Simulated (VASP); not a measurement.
# InBiS3 (R3m) in VASP: notebook, part 2 of 3

VASP 6.6.1. The steps go on from the part before.

### Step 3. Single point, PBE

This run uses another cell than the first one, of 29.05 Å³/atom.

INCAR

```
SYSTEM = InBiS3
PREC = Accurate
ENCUT = 500
EDIFF = 1E-6
ISMEAR = 0
SIGMA = 0.1
LREAL = .False.
LASPH = .True.
NELM = 120
ALGO = Normal
ISIF = 2
LWAVE = .False.
LCHARG = .False.
GGA = PE
NBANDS = 31
GGA_COMPAT = .False.
```

KPOINTS

```
regular mesh
0
Gamma
  6 6 6
  0 0 0
```

POSCAR

```
InBiS3
1.0
    3.5989109162      2.0778321850      3.2377316540
   -3.5989109162      2.0778321850      3.2377316540
    0.0000000000     -4.1556643738      3.2377316515
In Bi S
1 1 3
Direct
    0.3381192762      0.3381192762      0.3381192762
    0.9666145417      0.9666145417      0.9666145417
    0.2973425047      0.8257209326      0.2973425047
    0.2973425047      0.2973425047      0.8257209326
    0.8257209326      0.2973425047      0.2973425047
```

Potentials or basis: VASP PAW PBE potentials, release 64 (In_d, Bi_d, S).

Launch:

```console
cat potpaw_PBE.64/In_d/POTCAR potpaw_PBE.64/Bi_d/POTCAR potpaw_PBE.64/S/POTCAR > POTCAR
mpirun -np 1 vasp_std > vasp.out
```

OUTCAR:

```text
SYSTEM = InBiS3
   PREC = Accurate
   ENCUT = 500
   EDIFF = 1E-6
   ISMEAR = 0
   LREAL = .False.
   LASPH = .True.
   NELM = 120
   ISIF = 2
   GGA = PE

 ion  position               nearest neighbor table
   1  0.338  0.338  0.338-   4 2.56   3 2.56   5 2.56   4 2.75   3 2.75   5 2.75   2 3.61
   2  0.967  0.967  0.967-   3 2.58   5 2.58   4 2.58   1 3.61
   3  0.297  0.826  0.297-   1 2.56   2 2.58   1 2.75
   4  0.297  0.297  0.826-   1 2.56   2 2.58   1 2.75
   5  0.826  0.297  0.297-   1 2.56   2 2.58   1 2.75

  LATTYP: Found a trigonal (rhomboedric) cell.
 ALAT       =     5.2680596651
 COS(alpha) =     0.0665935041

  Lattice vectors:

 A1 = (   3.5989109162,   2.0778321850,   3.2377316540)
 A2 = (  -3.5989109162,   2.0778321850,   3.2377316540)
 A3 = (   0.0000000000,  -4.1556643738,   3.2377316515)

Analysis of symmetry for initial positions (statically):
=====================================================================
 Subroutine PRICEL returns:
 Original cell was already a primitive cell.

 Routine SETGRP: Setting up the symmetry group for a
 trigonal (rhombohedral) supercell.

 Subroutine GETGRP returns: Found  6 space group operations
 (whereof  6 operations were pure point group operations)
 out of a pool of 12 trial point group operations.

The static configuration has the point symmetry C_3v.

Analysis of symmetry for dynamics (positions and initial velocities):
=====================================================================
 Subroutine PRICEL returns:
 Original cell was already a primitive cell.

 Routine SETGRP: Setting up the symmetry group for a
 trigonal (rhombohedral) supercell.

 Subroutine GETGRP returns: Found  6 space group operations
 (whereof  6 operations were pure point group operations)
 out of a pool of 12 trial point group operations.

[... 123 lines left out ...]
   IALGO  =     38    algorithm
   IMIX   =      4    mixing-type and parameters
     AMIX     =   0.40;   BMIX     =  1.00
     AMIX_MAG =   1.60;   BMIX_MAG =  1.00
  volume/ion in A,a.u.               =      29.05       196.07
  Fermi-wavevector in a.u.,A,eV,Ry     =   1.115842  2.108637 16.940674  1.245104
  Thomas-Fermi vector in A             =   2.252451
   LORBIT       =      0    0 simple, 1 ext, 2 COOP (PROOUT), +10 PAW based schemes
   GGA     = PE    functional components
   LHFCALC =     F    Hartree Fock is set to
   AEXX    =    0.0000 exact exchange contribution
   IVDW    =     0    specifies the selected vdW correction
   LEPSILON=     F    determine dielectric tensor
   LRPA    =     F    only Hartree local field effects (RPA)
 non-spin polarized calculation
 Gauss-broadening in eV      SIGMA  =   0.10
  energy-cutoff  :      500.00
  volume of cell :      145.27
 maximum number of plane-waves:      3712
 NGX is ok and might be reduce to    40
   NGX = 19   NGY = 19   NGZ = 19

 number of electron      46.0000012 magnetization

 Free energy of the ion-electron system (eV)
  ---------------------------------------------------
  ext. energy  EPLUGINS =         0.00000000
  ---------------------------------------------------
  free energy    TOTEN  =       -20.26300491 eV

  energy without entropy =      -20.25864443  energy(sigma->0) =      -20.26082467

 E-fermi :   3.4058     XC(G=0):  -8.5672

 val. band max:        3.3995371035   @ k =   0.1667   0.0000   0.0000
 cond. band min:       3.5263143095   @ k =   0.5000   0.5000   0.5000
 fundamental gap:      0.1267772059
 Fermi energy:         3.4058281559

 k-point     1 :       0.0000    0.0000    0.0000
  band No.  band energies     occupation
      1     -19.5136      2.00000
      2     -19.5136      2.00000
      3     -19.4656      2.00000
      4     -19.4656      2.00000
      5     -19.4373      2.00000
      6     -11.0874      2.00000
[... 805 lines left out ...]
     30       9.8785      0.00000
     31      10.6763      0.00000

 [... further k-points ...]

------------------------ aborting loop because EDIFF is reached ----------------------------------------

  FORCE on cell =-STRESS in cart. coord.  units (eV):
  Direction    XX          YY          ZZ          XY          YZ          ZX
  --------------------------------------------------------------------------------------
  -------------------------------------------------------------------------------------
  Total        0.3090741      0.3090741     -0.0769748      0.0000000      0.0000000      0.0000000
  in kB        3.4087842      3.4087842     -0.8489562      0.0000000      0.0000000      0.0000000
  external PRESSURE =       1.9895374 kB  Pullay stress =       0.0000000 kB

 VOLUME and BASIS-vectors are now :
 -----------------------------------------------------------------------------
  energy-cutoff  :      500.00
  volume of cell :      145.27
      direct lattice vectors                 reciprocal lattice vectors
     3.598910916  2.077832185  3.237731654     0.138930919  0.080211803  0.102952736
    -3.598910916  2.077832185  3.237731654    -0.138930919  0.080211803  0.102952736
     0.000000000 -4.155664374  3.237731651     0.000000000 -0.160423607  0.102952736

 POSITION                                       TOTAL-FORCE (eV/Angst)
 -----------------------------------------------------------------------------------
      0.00000     -0.00000      3.28422        -0.000000     -0.000000      0.012724
      0.00000     -0.00000      9.38892        -0.000000     -0.000000      0.016344
     -1.90159      1.09788      4.59889         0.004614     -0.002664     -0.009689
      0.00000     -2.19576      4.59889        -0.000000      0.005327     -0.009689
      1.90159      1.09788      4.59889        -0.004614     -0.002664     -0.009689
 -----------------------------------------------------------------------------------
    total drift:                               -0.000000      0.000000     -0.000781

  FREE ENERGIE OF THE ION-ELECTRON SYSTEM (eV)
  ---------------------------------------------------
  free  energy   TOTEN  =       -20.2630049127 eV

  energy  without entropy=      -20.2586444267  energy(sigma->0) =      -20.26082467
```

OSZICAR:

```text
N       E                     dE             d eps       ncg     rms          rms(c)
DAV:   1     0.438707403828E+03    0.43871E+03   -0.20041E+04  1984   0.153E+03
DAV:   2     0.372253723750E+02   -0.40148E+03   -0.38438E+03  2048   0.402E+02
DAV:   3    -0.192259223453E+02   -0.56451E+02   -0.54528E+02  2577   0.158E+02
DAV:   4    -0.218071500909E+02   -0.25812E+01   -0.25719E+01  2391   0.361E+01
DAV:   5    -0.219238914570E+02   -0.11674E+00   -0.11672E+00  3074   0.777E+00    0.954E+00
DAV:   6    -0.202760619019E+02    0.16478E+01   -0.29664E+00  3053   0.235E+01    0.673E+00
DAV:   7    -0.202649397842E+02    0.11122E-01   -0.88823E-01  2781   0.452E+00    0.339E+00
DAV:   8    -0.202660623284E+02   -0.11225E-02   -0.99777E-02  2931   0.320E+00    0.793E-01
DAV:   9    -0.202623142035E+02    0.37481E-02   -0.22478E-02  3133   0.158E+00    0.311E-01
DAV:  10    -0.202625712532E+02   -0.25705E-03   -0.28442E-03  2397   0.335E-01    0.144E-01
DAV:  11    -0.202629911813E+02   -0.41993E-03   -0.80207E-04  2733   0.191E-01    0.719E-02
DAV:  12    -0.202629814602E+02    0.97211E-05   -0.86816E-05  3081   0.837E-02    0.413E-02
DAV:  13    -0.202630006402E+02   -0.19180E-04   -0.23500E-05  2293   0.370E-02    0.139E-02
DAV:  14    -0.202630041658E+02   -0.35256E-05   -0.36686E-06  2165   0.115E-02    0.741E-03
DAV:  15    -0.202630049127E+02   -0.74689E-06   -0.11704E-06  1746   0.105E-02
   1 F= -.20263005E+02 E0= -.20260825E+02  d E =-.436049E-02
```

stdout:

```text
POSCAR found type information on POSCAR InBiS
 POSCAR found :  3 types and       5 ions
 scaLAPACK will be used
 LDA part: xc-table for (Slater+PW92), standard interpolation
 POSCAR, INCAR and KPOINTS ok, starting setup
 FFT: planning ... GRIDC
 FFT: planning ... GRID_SOFT
 FFT: planning ... GRID
 WAVECAR not read
 entering main loop
```

Run time: 2.2 min. Hardware: 1 thread of AMD EPYC 7R43 (Zen 3), shared host; peak memory 0.28 GiB.

Results:

```yaml
Free_energy: -20.2630 eV
Pressure: 0.2 GPa
Largest_force: 0.016 eV/Å
Band_gap_on_the_k_mesh: zero (bands 23 and 24 overlap by 0.67 eV)
```

Forces in eV/Å, atoms in the order of the input:
```
In   0.000  0.000  0.013
Bi   0.000  0.000  0.016
S    0.005 -0.003 -0.010
S    0.000  0.005 -0.010
S   -0.005 -0.003 -0.010
```

Levels at points of the mesh, in eV from the Fermi level:
```
           k point  band 19  band 20  band 21  band 22  band 23  band 24  band 25  band 26  band 27  band 28
(0.00, 0.00, 0.00)    -2.40    -1.71    -1.07    -0.78    -0.78    -0.54     2.22     2.22     2.67     6.06
(0.50, 0.00, 0.00)    -2.66    -1.58    -1.48    -1.34    -0.63     1.72     2.37     3.02     3.45     5.64
(0.50, 0.50, 0.00)    -2.16    -1.48    -1.45    -0.83    -0.32     2.63     3.04     3.07     4.37     4.75
(0.50, 0.50, 0.50)    -0.88    -0.88    -0.61    -0.61     0.12     2.30     3.41     3.41     4.22     4.22
```

Caveat: spin-orbit coupling is left out, which moves the levels of the heavy elements.

### Step 4. Single point, PBE

This run uses another cell than the first one, of 29.28 Å³/atom.

INCAR

```
SYSTEM = InBiS3
  PREC = Accurate
  ENCUT = 500
  EDIFF = 1E-6
  ISMEAR = 0
  SIGMA = 0.1
  LREAL = .False.
  LASPH = .True.
  NELM = 120
  ALGO = Normal
  ISIF = 2
  LWAVE = .False.
  LCHARG = .False.
  GGA = PE
  NBANDS = 31
  GGA_COMPAT = .False.
```

KPOINTS is that of step 3.

POSCAR

```
InBiS3
1.0
    3.6163800501      2.0879179954      3.2310732014
   -3.6163800501      2.0879179954      3.2310732014
    0.0000000000     -4.1758359909      3.2310732014
In Bi S
1 1 3
Direct
    0.3388413927      0.3388413927      0.3388413927
    0.9666569530      0.9666569530      0.9666569530
    0.2968186834      0.8260040476      0.2968186834
    0.2968186834      0.2968186834      0.8260040476
    0.8260040476      0.2968186834      0.2968186834
```

Potentials or basis: VASP PAW PBE potentials, release 64 (In_d, Bi_d, S).

Launch:

```console
cat potpaw_PBE.64/In_d/POTCAR potpaw_PBE.64/Bi_d/POTCAR potpaw_PBE.64/S/POTCAR > POTCAR
mpirun -np 1 vasp_std > vasp.out
```

OUTCAR:

```text
SYSTEM = InBiS3
   PREC = Accurate
   ENCUT = 500
   EDIFF = 1E-6
   ISMEAR = 0
   LREAL = .False.
   LASPH = .True.
   NELM = 120
   ISIF = 2
   GGA = PE

 ion  position               nearest neighbor table
   1  0.339  0.339  0.339-   3 2.57   5 2.57   4 2.57   3 2.75   5 2.75   4 2.75   2 3.61
   2  0.967  0.967  0.967-   4 2.59   3 2.59   5 2.59   1 3.61
   3  0.297  0.826  0.297-   1 2.57   2 2.59   1 2.75
   4  0.297  0.297  0.826-   1 2.57   2 2.59   1 2.75
   5  0.826  0.297  0.297-   1 2.57   2 2.59   1 2.75
[... 1021 lines left out ...]
  --------------------------------------------------------------------------------------
  -------------------------------------------------------------------------------------
  Total       -0.0630209     -0.0630209     -0.0842223      0.0000000      0.0000000      0.0000000
  in kB       -0.6897790     -0.6897790     -0.9218331      0.0000000      0.0000000      0.0000000
  external PRESSURE =      -0.7671303 kB  Pullay stress =       0.0000000 kB

 VOLUME and BASIS-vectors are now :
 -----------------------------------------------------------------------------
  energy-cutoff  :      500.00
  volume of cell :      146.38
      direct lattice vectors                 reciprocal lattice vectors
     3.616380050  2.087917995  3.231073201     0.138259805  0.079824336  0.103164897
    -3.616380050  2.087917995  3.231073201    -0.138259805  0.079824336  0.103164897
     0.000000000 -4.175835991  3.231073201     0.000000000 -0.159648671  0.103164897

 POSITION                                       TOTAL-FORCE (eV/Angst)
 -----------------------------------------------------------------------------------
      0.00000     -0.00000      3.28446         0.000000     -0.000000      0.009561
      0.00000     -0.00000      9.37002         0.000000     -0.000000      0.009141
     -1.91374      1.10490      4.58697         0.002158     -0.001246     -0.006234
      0.00000     -2.20979      4.58697         0.000000      0.002492     -0.006234
      1.91374      1.10490      4.58697        -0.002158     -0.001246     -0.006234
 -----------------------------------------------------------------------------------
    total drift:                               -0.000000      0.000000     -0.001388

  FREE ENERGIE OF THE ION-ELECTRON SYSTEM (eV)
  ---------------------------------------------------
  free  energy   TOTEN  =       -20.2647831477 eV

  energy  without entropy=      -20.2603605954  energy(sigma->0) =      -20.26257187
```

stdout:

```text
POSCAR found type information on POSCAR InBiS
 POSCAR found :  3 types and       5 ions
 scaLAPACK will be used
 LDA part: xc-table for (Slater+PW92), standard interpolation
 POSCAR, INCAR and KPOINTS ok, starting setup
 FFT: planning ... GRIDC
 FFT: planning ... GRID_SOFT
 FFT: planning ... GRID
 WAVECAR not read
 entering main loop
```

Run time: 2.2 min. Hardware: 1 thread of AMD EPYC 7R43 (Zen 3), shared host; peak memory 0.28 GiB.

What came out:

| Quantity | Value |
| --- | --- |
| Free energy | -20.2648 eV |
| Pressure | -0.1 GPa |
| Largest force | 0.010 eV/Å |
| Band gap on the k mesh | zero (bands 23 and 24 overlap by 0.67 eV) |

Forces on the atoms (eV/Å):
```
In   0.000  0.000  0.010
Bi   0.000  0.000  0.009
S    0.002 -0.001 -0.006
S    0.000  0.002 -0.006
S   -0.002 -0.001 -0.006
```

Caveat: spin-orbit coupling is left out, which moves the levels of the heavy elements.

### Step 5. Single point, PBE

This run uses another cell than the first one, of 29.28 Å³/atom.

INCAR

```
  PREC = Accurate
  ENCUT = 500
  EDIFF = 1E-6
  ISMEAR = 0
  SIGMA = 0.1
  LREAL = False
  LASPH = True
  NELM = 120
  ALGO = Normal
  ISIF = 2
  LWAVE = False
  LCHARG = False
  GGA = PE
  NBANDS = 31
  GGA_COMPAT = False
```

KPOINTS

```
regular mesh
0
Gamma
  6 6 6
```

POSCAR is that of step 4.

Launch:

```console
cat potpaw_PBE.64/In_d/POTCAR potpaw_PBE.64/Bi_d/POTCAR potpaw_PBE.64/S/POTCAR > POTCAR
mpirun -np 1 vasp_std > vasp.out
```

Run time: 2.4 min. Hardware: 1 thread of AMD EPYC 7R43 (Zen 3), shared host; peak memory 0.27 GiB.

The run converged. Its results:

| Property | Result |
| --- | --- |
| Free energy | -20.2648 eV |
| Pressure | -0.1 GPa |
| Largest force | 0.010 eV/Å |
| Band gap on the k mesh | zero (bands 23 and 24 overlap by 0.67 eV) |

Forces in eV/Å, atoms in the order of the input:
```
In   0.000  0.000  0.010
Bi   0.000  0.000  0.009
S    0.002 -0.001 -0.006
S    0.000  0.002 -0.006
S   -0.002 -0.001 -0.006
```

Levels at points of the mesh, in eV from the Fermi level:
| k point | band 19 | band 20 | band 21 | band 22 | band 23 | band 24 | band 25 | band 26 | band 27 | band 28 |
| --- | --- | --- | --- | --- | --- | --- | --- | --- | --- | --- |
| (0.00, 0.00, 0.00) | -2.40 | -1.69 | -1.06 | -0.77 | -0.77 | -0.55 | 2.25 | 2.25 | 2.67 | 6.04 |
| (0.50, 0.00, 0.00) | -2.66 | -1.53 | -1.46 | -1.32 | -0.63 | 1.74 | 2.35 | 3.03 | 3.43 | 5.62 |
| (0.50, 0.50, 0.00) | -2.12 | -1.46 | -1.43 | -0.82 | -0.32 | 2.63 | 3.03 | 3.08 | 4.35 | 4.73 |
| (0.50, 0.50, 0.50) | -0.86 | -0.86 | -0.63 | -0.63 | 0.12 | 2.24 | 3.42 | 3.42 | 4.22 | 4.22 |

Caveat: spin-orbit coupling is left out, which moves the levels of the heavy elements.

(Continued in part 3 of 3.)
